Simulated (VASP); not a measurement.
# LaP (strained rocksalt), r²SCAN single-point calculation: the unnamed code's output and VASP's

```
CELL_PARAMETERS angstrom
0.00000 2.94632 3.06978
2.94632 0.00000 3.06978
2.94632 2.94632 0.00000
ATOMIC_POSITIONS crystal
La 0.00000 0.00000 0.00000
P 0.50000 0.50000 0.50000
```

The unnamed code printed

```
SCF 1 converged in 6 iterations: F = -7027.422361 eV  dr2 = 1.38e-8
  greatest PAW one-centre occupation: 0.967 electrons in one spin orbital (limit 2), on the La atom at site 0 (counted from 0), in its partial waves of l = 0
NSCF: frozen V_eff on 7 k-points
SCF converged after 6 iterations
Free energy (F): -7027.422361 eV
Harris-Foulkes:  -7027.422361 eV  (|F-HF|=1.08e-8)
Internal energy: -7027.422151 eV  (E = F + TS)
E sigma→0 (E₀):  -7027.422256 eV
Entropy (-TS):   -0.000210 eV (-0.105 meV/atom)
Fermi energy:    9.324591 eV
--- Per-component energies (eV) ---
  E_band       = -39.745225
  E_kinetic    = 263.057579
  E_local      = -380.243401  (includes V_loc(G=0)·N_el)
  E_nonlocal   = 127.984247
  E_hartree    = 118.202217
  E_xc         = -191.811058
  E_vxc        = -226.690761  (∫ρ·V_xc dr)
  E_paw        = -6013.787160  (= ΣΔE_a)
  E_vpaw       = -71.097385  (= ΣTr[D̂ρ^β])
  E_aug_tail   = 0.000001  (compensation charges beyond the density's cutoff)
  E_vtau       = 10.839161  (kinetic-family band-sum trace: ∫τ·v_τ [+ j·A + Jᵃ·Aᵃ] dr)
  E_ewald      = -950.802247
  E_core_change = -0.022330  (= ΣΔE_core)
  E_smearing   = -0.000210  (= −TS)
  E_closure    = -0.000000  (closes the sum)
  Σ components = -7027.422361   (vs F -7027.422361, Δ=0.00e0)
--- Forces (eV/Å), atoms counted from 1 ---
  atom   1  La     0.00000000     0.00000000     0.00000000
  atom   2  P      0.00000000     0.00000000    -0.00000000
  max |Σ_I F_I| component: 1.14e-29 eV/Å
--- Stress (GPa, compression-positive) ---
        6.646852       0.000000      -0.000000
        0.000000       6.646852      -0.000000
       -0.000000      -0.000000      -0.059409
  P = ⅓ Tr σ = 4.4114 GPa (44.114 kbar)
--- Band table (eV; the first three rows and the last of 59) ---
  k-point 0: bands = ["-23.4606", "-6.5596", "-6.5596", "-6.5475", "-0.3893", "9.2234", "9.3803", "9.3803", "11.0463", "11.4122", "11.4122", "11.9438"]
  k-point 1: bands = ["-23.4519", "-6.6903", "-6.5639", "-6.5616", "-0.1546", "8.6321", "8.8395", "8.9023", "11.2494", "11.5022", "11.6235", "12.3565"]
  k-point 2: bands = ["-23.4309", "-6.9861", "-6.5882", "-6.5743", "0.4123", "7.4576", "8.0957", "8.1354", "11.5200", "11.9883", "12.1073", "12.7434"]
  k-point 58: bands = ["-23.3905", "-7.0911", "-6.7534", "-6.7534", "-0.0468", "8.1383", "9.2032", "9.2032", "9.3087", "12.7834", "12.8296", "12.8554"]
```

The two codes use different PAW datasets and cutoffs. VASP's cell holds 16 valence electrons and the unnamed code's 16. The unnamed code's stress includes a Pulay correction; VASP's doesn't.

**Question.** What does VASP give for the same cell and level of theory?

**Answer.** gap between bands v and c -0.07 eV (bands overlap: a metal); least direct gap 0.12 eV; pressure 4.2 GPa.

From OUTCAR

```
k-points           NKPTS =     59   k-points in BZ     NKDIM =     59   number of bands    NBANDS=     15

   NELECT =      16.0000    total number of electrons

   dimension x,y,z NGX =    32 NGY =   32 NGZ =   32
   dimension x,y,z NGXF=    64 NGYF=   64 NGZF=   64

  energy-cutoff  :      520.00
  volume of cell :       53.30
      direct lattice vectors                 reciprocal lattice vectors
     0.000000000  2.946320779  3.069779927    -0.169703178  0.169703178  0.162878125
     2.946320779  0.000000000  3.069779927     0.169703178 -0.169703178  0.162878125
     2.946320779  2.946320779  0.000000000     0.169703178  0.169703178 -0.162878125

 k-points in reciprocal lattice and weights: KPOINTS created by Atomic Simulation Env
   0.00000000  0.00000000  0.00000000       0.002
   0.12500000 -0.00000000  0.00000000       0.016
   0.25000000 -0.00000000  0.00000000       0.016
   0.37500000 -0.00000000  0.00000000       0.016
   0.50000000 -0.00000000  0.00000000       0.008
   0.12500000  0.12500000  0.00000000       0.004
   0.25000000  0.12500000  0.00000000       0.016
   0.37500000  0.12500000  0.00000000       0.016
   ...

 E-fermi :   6.7562

 k-point     1 :       0.0000    0.0000    0.0000
  band No.  band energies     occupation
      1     -26.0770      2.00000
      2      -9.1710      2.00000
      3      -9.1710      2.00000
      4      -9.1603      2.00000
      5      -2.9668      2.00000
      6       6.6546      1.98766
      7       6.8095      0.13007
      8       6.8095      0.13007
      9       8.4795      0.00000
     10       8.8446      0.00000
     11       8.8446      0.00000
     12       9.3772      0.00000
     13       9.6701      0.00000
     14       9.9057      0.00000
     15      10.5471      0.00000

 k-point     2 :       0.1250   -0.0000    0.0000
  band No.  band energies     occupation
      1     -26.0684      2.00000
      2      -9.3008      2.00000
      3      -9.1754      2.00000
      4      -9.1740      2.00000
      5      -2.7340      2.00000
      6       6.0604      2.00000
      7       6.2685      2.00000
      8       6.3312      2.00000
      9       8.6872      0.00000
     10       8.9388      0.00000
     11       9.0585      0.00000
     12       9.8041      0.00000
     13      10.0186      0.00000
     14      10.1117      0.00000
     15      10.5552      0.00000

 k-point     3 :       0.2500   -0.0000    0.0000
  band No.  band energies     occupation
      1     -26.0476      2.00000
      2      -9.5939      2.00000
      3      -9.2005      2.00000
      4      -9.1858      2.00000
      5      -2.1709      2.00000
      6       4.8840      2.00000
      7       5.5255      2.00000
      8       5.5650      2.00000
      9       8.9649      0.00000
     10       9.4340      0.00000
     11       9.5538      0.00000
     12      10.2165      0.00000
     13      10.2958      0.00000
     14      10.3576      0.00000
     15      10.5617      0.00000

 k-point     4 :       0.3750   -0.0000    0.0000
  band No.  band energies     occupation
      1     -26.0266      2.00000
      2      -9.8581      2.00000
      3      -9.2265      2.00000
      4      -9.1961      2.00000
      5      -1.5787      2.00000
      6       3.9020      2.00000
      7       5.0126      2.00000
      8       5.0208      2.00000
      9       9.4057      0.00000
     10       9.9119      0.00000
     11       9.9574      0.00000
     12      10.3368      0.00000
     13      10.3736      0.00000
     14      10.4629      0.00000
     15      10.5672      0.00000

 k-point     5 :       0.5000   -0.0000    0.0000
  band No.  band energies     occupation
      1     -26.0179      2.00000
      2      -9.9608      2.00000
      3      -9.2372      2.00000
      4      -9.2003      2.00000
      5      -1.3127      2.00000
      6       3.5096      2.00000
      7       4.8300      2.00000
      8       4.8338      2.00000
      9       9.6895      0.00000
     10      10.0423      0.00000
     11      10.0651      0.00000
     12      10.3640      0.00000
     13      10.3912      0.00000
     14      10.4891      0.00000
     15      10.5695      0.00000

 k-point     6 :       0.1250    0.1250    0.0000
  band No.  band energies     occupation
      1     -26.0668      2.00000
      2      -9.2718      2.00000
      3      -9.1997      2.00000
      4      -9.1997      2.00000
      5      -2.7423      2.00000
      6       5.5056      2.00000
      7       6.6518      1.98924
      8       6.6518      1.98924
      9       8.0804      0.00000
     10       9.3441      0.00000
     11       9.3441      0.00000
     12       9.7607      0.00000
     13      10.0838      0.00000
     14      10.0948      0.00000
     15      10.5557      0.00000

 ...

  Total        2.1258431      2.1258431     -0.0829253      0.0000000      0.0000000      0.0000000
  in kB       63.9064223     63.9064223     -2.4928737      0.0000000      0.0000000      0.0000000
  external PRESSURE =      41.7733236 kB  Pullay stress =       0.0000000 kB

 POSITION                                       TOTAL-FORCE (eV/Angst)
 -----------------------------------------------------------------------------------
      0.00000      0.00000      0.00000        -0.000000      0.000000     -0.000000
      2.94632      2.94632      3.06978         0.000000     -0.000000      0.000000
 -----------------------------------------------------------------------------------
    total drift:                               -0.000000      0.000000      0.000000

  FREE ENERGIE OF THE ION-ELECTRON SYSTEM (eV)
  ---------------------------------------------------
  free  energy   TOTEN  =       -42.3172943123 eV

  energy  without entropy=      -42.3170856823  energy(sigma->0) =      -42.31719000
```

Cost: the r2SCAN single point behind this (2 atoms in its input) needed 2.3 min of wall time on one MPI rank of Intel Xeon Platinum 8488C. The command was `mpirun -np 1 vasp_std`. The host was shared with other jobs.
